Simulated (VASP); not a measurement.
A run of VASP 6.6.1 is set up as follows.

Contents of INCAR:

```
SYSTEM = BPWSeS
ALGO = Normal
DIPOL = 0.5 0.5 0.514
EDIFF = 1E-6
ENCUT = 520
GGA = PS
IDIPOL = 3
ISIF = 2
ISMEAR = 0
IVDW = 13
LASPH = .True.
LCHARG = .True.
LDIPOL = .True.
LELF = .True.
LREAL = .False.
LVACPOTAV = .True.
LVHAR = .True.
LWAVE = .False.
NBANDS = 25
NELM = 100
PREC = Accurate
SIGMA = 0.04
```

Contents of KPOINTS:

```
k-points
0
Gamma
  12 12 1
  0 0 0
```

Contents of POSCAR:

```
BPWSeS
1.0
    3.1925110286      0.0000000000      0.0000000000
   -1.5962555143      2.7647956526      0.0000000000
    0.0000000000      0.0000000000     21.4000000000
S W Se B P
1 1 1 1 1
Direct
    0.6666666667      0.3333333333      0.3495911162
    0.3333333333      0.6666666667      0.4213893482
    0.6666666667      0.3333333333      0.5013992629
    0.0000000000      0.0000000000      0.6497190073
    0.3333333333      0.6666666667      0.6493965925
```

Potentials or basis: VASP PAW PBE potentials, release 64 (S, W_sv, Se, B, P).

Run with:

```console
$ cat potpaw_PBE.64/S/POTCAR potpaw_PBE.64/W_sv/POTCAR potpaw_PBE.64/Se/POTCAR potpaw_PBE.64/B/POTCAR potpaw_PBE.64/P/POTCAR > POTCAR
$ mpirun -np 1 vasp_std > vasp.out
```

(1) Predict the largest force.

(2) Predict the ionisation potential of the upper face.

(3) What does it give for the dispersion energy per atom?

(4) Estimate the band gap on the k mesh.

Results:

(1) 0.063 eV/Å.

(2) 5.19 eV.

(3) -0.183 eV.

(4) 0.81 eV, direct.

Caveat: the PAW data sets were made with another functional, which shifts forces and pressure a little; spin-orbit coupling is left out, which moves the levels of the heavy elements.

Cost: the PBEsol+D4 single point behind this (5 atoms in its input) took 87 s on one MPI rank of AMD EPYC 9R45 (Zen 5). The host was shared with other jobs, which can slow a run.
